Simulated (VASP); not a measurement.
GaAs (zinc blende): the LDA gap over mesh and path against the volume, with the cell scaled uniformly; LDA's own equilibrium is at 22.018 Å³/atom. VASP (PAW), 400 eV cut-off, 9×9×9 Γ-centred mesh, Gaussian smearing of 0.050 eV, potentials Ga_d As.  Fit the value as a straight line in ln V.

| V (Å³/atom) | LDA gap over mesh and path (eV) |
|---|---|
| 19.376 | 1.015 |
| 20.037 | 1.087 |
| 20.697 | 1.008 |
| 21.358 | 0.760 |
| 22.018 | 0.525 |
| 22.679 | 0.302 |

Fit the rows as the text says and predict the value at 23.34.

The slope against ln V is -4.95 eV. It isn't the deformation potential of any one gap: the gap is indirect (Γ to near X) at the smallest volumes and direct at Γ at the larger ones, where it falls more steeply than the line. The line misses the rows by up to 0.166 and gives 0.259 at 23.34. The run gave 0.090, -0.169 from the line.

Left out are failed runs and those whose mesh is unfit for this quantity.

The compound is GaAs in the zinc blende structure.
